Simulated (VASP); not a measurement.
# NaTcO3 (Pm-3m) in VASP: further runs

NaTcO3 is run at these levels: r2SCAN; tasks: single point, relaxation of cell and atoms.

All numbers are computed with VASP 6.6.1; they aren't measurements. Logs are shortened: lines on timing, memory, paths and dates and some standing lists are left out, and cuts for length are marked.

### Step 1. The cell of the first run

Symmetry: Pm-3m, No. 221, cubic system. The conventional cell has a = 3.820 Å, b = 3.820 Å, c = 3.820 Å, α = 90.00°, β = 90.00°, γ = 90.00°. Na (site symmetry m-3m) has 12 O at 2.70 Å and 8 Tc at 3.31 Å within 3.6 Å. Tc (site symmetry m-3m) has 6 O at 1.91 Å within 2.5 Å. O (site symmetry 4/mmm) has 2 Tc at 1.91 Å within 2.5 Å.

### Step 2. Single point, r2SCAN

POSCAR

```
NaTcO3
1.0
    3.8200000000      0.0000000000      0.0000000000
    0.0000000000      3.8200000000      0.0000000000
    0.0000000000      0.0000000000      3.8200000000
Na Tc O
1 1 3
Direct
    0.0000000000      0.0000000000      0.0000000000
    0.5000000000      0.5000000000      0.5000000000
    0.5000000000      0.5000000000      0.0000000000
    0.0000000000      0.5000000000      0.5000000000
    0.5000000000      0.0000000000      0.5000000000
```

INCAR.step1

```
PREC = Accurate
ENCUT = 520
ISMEAR = 1
SIGMA = 0.1
LREAL = F
LASPH = T
NELM = 80
NBANDS = 27
GGA = PE
ALGO = Normal
EDIFF = 1E-4
LWAVE = T
LCHARG = F
```

INCAR.step2

```
PREC = Accurate
ENCUT = 520
EDIFF = 1E-7
ISMEAR = 1
SIGMA = 0.1
LREAL = F
LASPH = T
NELM = 80
ALGO = Normal
ISIF = 2
LWAVE = F
LCHARG = F
METAGGA = R2SCAN
LMIXTAU = T
NBANDS = 27
ISTART = 1
```

KPOINTS

```
Automatic mesh
0
Gamma
  5 5 5
```

Potentials or basis: VASP PAW PBE potentials, release 64 (Na_pv, Tc_pv, O).

Command:

```bash
cat potpaw_PBE.64/Na_pv/POTCAR potpaw_PBE.64/Tc_pv/POTCAR potpaw_PBE.64/O/POTCAR > POTCAR
cp INCAR.step1 INCAR
mpirun -np 1 vasp_std > vasp.out
cp INCAR.step2 INCAR
mpirun -np 1 vasp_std > vasp.out
```

OUTCAR:

```text
PREC = Accurate
   ENCUT = 520
   EDIFF = 1E-7
   ISMEAR = 1
   LREAL = F
   LASPH = T
   NELM = 80
   ISIF = 2
   METAGGA = R2SCAN
   ISTART = 1

 ion  position               nearest neighbor table
   1  0.000  0.000  0.000-
   2  0.500  0.500  0.500-   3 1.91   4 1.91   5 1.91   3 1.91   5 1.91   4 1.91
   3  0.500  0.500  0.000-   2 1.91   2 1.91
   4  0.000  0.500  0.500-   2 1.91   2 1.91
   5  0.500  0.000  0.500-   2 1.91   2 1.91

  LATTYP: Found a simple cubic cell.
 ALAT       =     3.8200000000

  Lattice vectors:

 A1 = (   3.8200000000,   0.0000000000,   0.0000000000)
 A2 = (   0.0000000000,   3.8200000000,   0.0000000000)
 A3 = (   0.0000000000,   0.0000000000,   3.8200000000)

Analysis of symmetry for initial positions (statically):
=====================================================================
 Subroutine PRICEL returns:
 Original cell was already a primitive cell.

 Routine SETGRP: Setting up the symmetry group for a
 simple cubic supercell.

 Subroutine GETGRP returns: Found 48 space group operations
 (whereof 48 operations were pure point group operations)
 out of a pool of 48 trial point group operations.

The static configuration has the point symmetry O_h .

Analysis of symmetry for dynamics (positions and initial velocities):
=====================================================================
 Subroutine PRICEL returns:
 Original cell was already a primitive cell.

 Routine SETGRP: Setting up the symmetry group for a
 simple cubic supercell.

 Subroutine GETGRP returns: Found 48 space group operations
 (whereof 48 operations were pure point group operations)
 out of a pool of 48 trial point group operations.

The dynamic configuration has the point symmetry O_h .

 Subroutine INISYM returns: Found 48 space group operations
 (whereof 48 operations are pure point group operations),
 and found     1 'primitive' translations

----------------------------------------------------------------------------------------

                                     Primitive cell

  volume of cell :      55.7430

  direct lattice vectors                    reciprocal lattice vectors
     3.820000000  0.000000000  0.000000000     0.261780105  0.000000000  0.000000000
     0.000000000  3.820000000  0.000000000     0.000000000  0.261780105  0.000000000
     0.000000000  0.000000000  3.820000000     0.000000000  0.000000000  0.261780105

  length of vectors
     3.820000000  3.820000000  3.820000000     0.261780105  0.261780105  0.261780105

  position of ions in fractional coordinates (direct lattice)
     0.000000000  0.000000000  0.000000000
     0.500000000  0.500000000  0.500000000
     0.500000000  0.500000000  0.000000000
     0.000000000  0.500000000  0.500000000
     0.500000000  0.000000000  0.500000000

  ion indices of the primitive-cell ions
   primitive index   ion index
                 1           1
                 2           2
                 3           3
                 4           4
                 5           5

----------------------------------------------------------------------------------------

 KPOINTS: Automatic mesh

Automatic generation of k-mesh.
 Grid dimensions read from file:
 generate k-points for:    5    5    5

 Generating k-lattice:

  Cartesian coordinates                     Fractional coordinates (reciprocal lattice)
     0.052356021  0.000000000  0.000000000     0.200000000  0.000000000  0.000000000
     0.000000000  0.052356021  0.000000000     0.000000000  0.200000000  0.000000000
     0.000000000  0.000000000  0.052356021     0.000000000  0.000000000  0.200000000

  Length of vectors
     0.052356021  0.052356021  0.052356021

  Shift w.r.t. Gamma in fractional coordinates (k-lattice)
     0.000000000  0.000000000  0.000000000

 Subroutine IBZKPT returns following result:
 ===========================================

 Found     10 irreducible k-points:

 Following reciprocal coordinates:
            Coordinates               Weight
  0.000000  0.000000  0.000000      1.000000
  0.200000  0.000000  0.000000      6.000000
  0.400000  0.000000  0.000000      6.000000
  0.200000  0.200000  0.000000     12.000000
  0.400000  0.200000  0.000000     24.000000
  0.400000  0.400000  0.000000     12.000000
  0.200000  0.200000  0.200000      8.000000
  0.400000  0.200000  0.200000     24.000000
  0.400000  0.400000  0.200000     24.000000
  0.400000  0.400000  0.400000      8.000000
   k-points           NKPTS =     10   k-points in BZ     NKDIM =     10   number of bands    NBANDS=     27
   number of dos      NEDOS =    301   number of ions     NIONS =      5
   total plane-waves  NPLWV =  21952
   dimension x,y,z NGX =    28 NGY =   28 NGZ =   28
   dimension x,y,z NGXF=    56 NGYF=   56 NGZF=   56
   ions per type =               1   1   3
   NGX,Y,Z   is equivalent  to a cutoff of  12.19, 12.19, 12.19 a.u.
   NGXF,Y,Z  is equivalent  to a cutoff of  24.37, 24.37, 24.37 a.u.
 SYSTEM =  unknown system
   PREC   = accura    normal or accurate (medium, high low for compatibility)
   ISTART =      1    job   : 0-new  1-cont  2-samecut
   ICHARG =      0    charge: 1-file 2-atom 10-const
   ISPIN  =      1    spin polarized calculation?
   LNONCOLLINEAR =      F non collinear calculations
   LSORBIT =      F    spin-orbit coupling
   LASPH  =      T    aspherical Exc in radial PAW
   ENCUT  =  520.0 eV  38.22 Ry    6.18 a.u.   7.10  7.10  7.10*2*pi/ulx,y,z
   NELM   =     80;   NELMIN=  2; NELMDL=  0     # of ELM steps
   EDIFF  = 0.1E-06   stopping-criterion for ELM
   LREAL  =      F    real-space projection
   EDIFFG = 0.1E-05   stopping-criterion for IOM
   NSW    =      0    number of steps for IOM
   IBRION =     -1    ionic relax: 0-MD 1-quasi-New 2-CG
   NFREE  =      0    steps in history (QN), initial steepest desc. (CG)
   ISIF   =      2    stress and relaxation
   ISYM   =      2    0-nonsym 1-usesym 2-fastsym
   POTIM  = 0.5000    time-step for ionic-motion
   TEBEG  =    0.0;   TEEND  =   0.0 temperature during run
   PSTRESS=    0.0 pullay stress
   NELECT =      38.0000    total number of electrons
   NUPDOWN=      -1.0000    fix difference up-down
   EMIN   =  10.00;   EMAX   =-10.00  energy-range for DOS
   EFERMI =   0.00;   METHOD = LEGACY
   ISMEAR =     1;   SIGMA  =   0.10  broadening in eV -4-tet -1-fermi 0-gaus
   EFERMI_NEDOS =   21; number of points for ismear=-14 and -15
   IALGO  =     38    algorithm
   IMIX   =      4    mixing-type and parameters
     AMIX     =   0.40;   BMIX     =  1.00
     AMIX_MAG =   1.60;   BMIX_MAG =  1.00
  volume/ion in A,a.u.               =      11.15        75.23
  Fermi-wavevector in a.u.,A,eV,Ry     =   1.440808  2.722732 28.244697  2.075927
  Thomas-Fermi vector in A             =   2.559510
   LORBIT       =      0    0 simple, 1 ext, 2 COOP (PROOUT), +10 PAW based schemes
   METAGGA = R2SCAN    functional components
   LHFCALC =     F    Hartree Fock is set to
   AEXX    =    0.0000 exact exchange contribution
   IVDW    =     0    specifies the selected vdW correction
   LEPSILON=     F    determine dielectric tensor
   LRPA    =     F    only Hartree local field effects (RPA)
 non-spin polarized calculation
 Methfessel and Paxton  Order N= 1 SIGMA  =   0.10
  energy-cutoff  :      520.00
  volume of cell :       55.74
 maximum number of plane-waves:      1516
   NGX = 15   NGY = 15   NGZ = 15

 number of electron      37.9999978 magnetization

 Free energy of the ion-electron system (eV)
  ---------------------------------------------------
  ext. energy  EPLUGINS =         0.00000000
  ---------------------------------------------------
  free energy    TOTEN  =       -56.47419419 eV

  energy without entropy =      -56.47152951  energy(sigma->0) =      -56.47330596

 E-fermi :   5.1917     XC(G=0): -11.6732

 val. band max:        5.1196021304   @ k =   0.4000   0.2000   0.2000
 cond. band min:       5.2014271042   @ k =   0.2000   0.2000   0.2000
 fundamental gap:      0.0818249738
 Fermi energy:         5.1916830445

 k-point     1 :       0.0000    0.0000    0.0000
  band No.  band energies     occupation
      1     -37.0528      2.00000
      2     -37.0528      2.00000
      3     -37.0528      2.00000
      4     -19.0817      2.00000
      5     -19.0817      2.00000
      6     -19.0817      2.00000
[... 19 lines left out ...]
     26      15.7097      0.00000
     27      19.8326      0.00000

 k-point     2 :       0.2000    0.0000    0.0000
  band No.  band energies     occupation
      1     -37.0750      2.00000
      2     -37.0519      2.00000
      3     -37.0519      2.00000
      4     -19.0973      2.00000
      5     -19.0810      2.00000
      6     -19.0810      2.00000
[... 19 lines left out ...]
     26      16.3622      0.00000
     27      19.5672      0.00000

 k-point     3 :       0.4000    0.0000    0.0000
  band No.  band energies     occupation
      1     -37.1106      2.00000
      2     -37.0504      2.00000
      3     -37.0504      2.00000
      4     -19.1221      2.00000
      5     -19.0799      2.00000
      6     -19.0799      2.00000
[... 19 lines left out ...]
     26      17.6040      0.00000
     27      19.2138      0.00000

 k-point     4 :       0.2000    0.2000    0.0000
  band No.  band energies     occupation
      1     -37.0741      2.00000
      2     -37.0739      2.00000
      3     -37.0509      2.00000
      4     -19.0981      2.00000
      5     -19.0902      2.00000
      6     -19.0803      2.00000
[... 19 lines left out ...]
     26      16.2650      0.00000
     27      18.8229      0.00000
[... 96 lines left out ...]
      4     -19.1099      2.00000
      5     -19.0889      2.00000
      6     -19.0857      2.00000
[... 19 lines left out ...]
     26      16.4838      0.00000
     27      17.2151      0.00000

 k-point     9 :       0.4000    0.4000    0.2000
  band No.  band energies     occupation
      1     -37.1070      2.00000
      2     -37.1069      2.00000
      3     -37.0699      2.00000
      4     -19.1022      2.00000
      5     -19.0999      2.00000
      6     -19.0844      2.00000
[... 19 lines left out ...]
     26      15.6211      0.00000
     27      17.2203      0.00000

 k-point    10 :       0.4000    0.4000    0.4000
  band No.  band energies     occupation
      1     -37.1053      2.00000
      2     -37.1052      2.00000
      3     -37.1052      2.00000
      4     -19.0970      2.00000
      5     -19.0950      2.00000
      6     -19.0950      2.00000
[... 19 lines left out ...]
     26      16.5503      0.00000
     27      16.5503      0.00000

------------------------ aborting loop because EDIFF is reached ----------------------------------------

  FORCE on cell =-STRESS in cart. coord.  units (eV):
  Direction    XX          YY          ZZ          XY          YZ          ZX
  --------------------------------------------------------------------------------------
  -------------------------------------------------------------------------------------
  Total       -0.2694626     -0.2694626     -0.2694626     -0.0000000     -0.0000000      0.0000000
  in kB       -7.7449560     -7.7449560     -7.7449560     -0.0000000     -0.0000000      0.0000000
  external PRESSURE =      -7.7449560 kB  Pullay stress =       0.0000000 kB

 VOLUME and BASIS-vectors are now :
 -----------------------------------------------------------------------------
  energy-cutoff  :      520.00
  volume of cell :       55.74
      direct lattice vectors                 reciprocal lattice vectors
     3.820000000  0.000000000  0.000000000     0.261780105  0.000000000  0.000000000
     0.000000000  3.820000000  0.000000000     0.000000000  0.261780105  0.000000000
     0.000000000  0.000000000  3.820000000     0.000000000  0.000000000  0.261780105

 POSITION                                       TOTAL-FORCE (eV/Angst)
 -----------------------------------------------------------------------------------
      0.00000      0.00000      0.00000         0.000000      0.000000      0.000000
      1.91000      1.91000      1.91000         0.000000      0.000000      0.000000
      1.91000      1.91000      0.00000         0.000000      0.000000      0.000000
      0.00000      1.91000      1.91000         0.000000      0.000000      0.000000
      1.91000      0.00000      1.91000         0.000000      0.000000      0.000000
 -----------------------------------------------------------------------------------
    total drift:                                0.000000      0.000000      0.000000

  FREE ENERGIE OF THE ION-ELECTRON SYSTEM (eV)
  ---------------------------------------------------
  free  energy   TOTEN  =       -56.4741941883 eV

  energy  without entropy=      -56.4715295118  energy(sigma->0) =      -56.47330596
```

It took 31 s on 1 thread of Intel Xeon 6975P-C (Granite Rapids), shared host; peak memory 0.17 GiB.

Results:

- Free energy: -56.4742 eV
- Pressure: -0.8 GPa
- Band gap on the k mesh: zero (bands 19 and 20 overlap by 3.68 eV)

Caveat: the PAW data sets were made with another functional, which shifts forces and pressure a little.

### Step 3. Relaxation of cell and atoms, r2SCAN

POSCAR is that of step 2.

INCAR.step1

```
ALGO = Normal ; EDIFF = 1E-4
ENCUT = 600 ; GGA = PE
ISMEAR = 1 ; LASPH = True
LCHARG = False ; LREAL = False
LWAVE = True ; NELM = 60
PREC = Accurate ; SIGMA = 0.1
```

INCAR.step2

```
ALGO = Normal ; EDIFF = 1E-6
EDIFFG = -0.01 ; ENCUT = 600
IBRION = 2 ; ISIF = 3
ISMEAR = 1 ; ISTART = 1
LASPH = True ; LCHARG = False
LMIXTAU = True ; LREAL = False
LWAVE = False ; METAGGA = R2SCAN
NELM = 60 ; NSW = 80
PREC = Accurate ; SIGMA = 0.1
```

KPOINTS

```
k-points
0
Gamma
  5 5 5
```

Potentials or basis: VASP PAW PBE potentials, release 64 (Na_pv, Tc_pv, O).

Command:

```bash
cat potpaw_PBE.64/Na_pv/POTCAR potpaw_PBE.64/Tc_pv/POTCAR potpaw_PBE.64/O/POTCAR > POTCAR
cp INCAR.step1 INCAR
mpirun -np 1 vasp_std > vasp.out
cp INCAR.step2 INCAR
mpirun -np 1 vasp_std > vasp.out
```

Wall time 59 s (1 thread of Intel Xeon 6975P-C (Granite Rapids), shared host); peak memory 0.19 GiB.

Results (log left out):

* Free energy: -56.4843 eV
* Relaxed volume: 11.10 Å³/atom
* Relaxed cell: a = 3.815 Å, b = 3.815 Å, c = 3.815 Å, α = 90.00°, β = 90.00°, γ = 90.00°
* Space group after relaxing (to 0.1 Å): Pm-3m (No. 221)
* Energy gained by relaxing: 0.1 meV/atom
* Ionic steps: 3
* Pressure after relaxing: 0.0 GPa
* Band gap on the k mesh: zero (bands 19 and 20 overlap by 3.70 eV)

The path:
| step | energy change (eV) | largest force (eV/Å) | pressure (GPa) | volume (Å³) |
| --- | --- | --- | --- | --- |
| 1 | 0.0000 | 0.0000 | -0.87 | 55.74 |
| 2 | 0.0001 | 0.0000 | 0.99 | 55.25 |
| 3 | -0.0007 | 0.0000 | 0.04 | 55.50 |

Final structure:
```cif
data_structure
_symmetry_space_group_name_H-M 'P 1'
_symmetry_Int_Tables_number 1
_cell_length_a 3.8145
_cell_length_b 3.8145
_cell_length_c 3.8145
_cell_angle_alpha 90.000
_cell_angle_beta 90.000
_cell_angle_gamma 90.000
_cell_volume 55.50
loop_
_atom_site_label
_atom_site_type_symbol
_atom_site_fract_x
_atom_site_fract_y
_atom_site_fract_z
_atom_site_occupancy
Na1 Na 0.00000 0.00000 0.00000 1
Tc1 Tc 0.50000 0.50000 0.50000 1
O1 O 0.50000 0.50000 0.00000 1
O2 O 0.00000 0.50000 0.50000 1
O3 O 0.50000 0.00000 0.50000 1
```

Levels at points of the mesh, in eV from the Fermi level:
```csv
k point,band 17,band 18,band 19,band 20,band 21,band 22
"(0.00, 0.00, 0.00)",-2.83,-2.83,-2.11,-2.11,-2.11,1.70
```

Caveat: the PAW data sets were made with another functional, which shifts forces and pressure a little.

The gap in the log of VASP goes by the Fermi energy; the results here count the filled bands.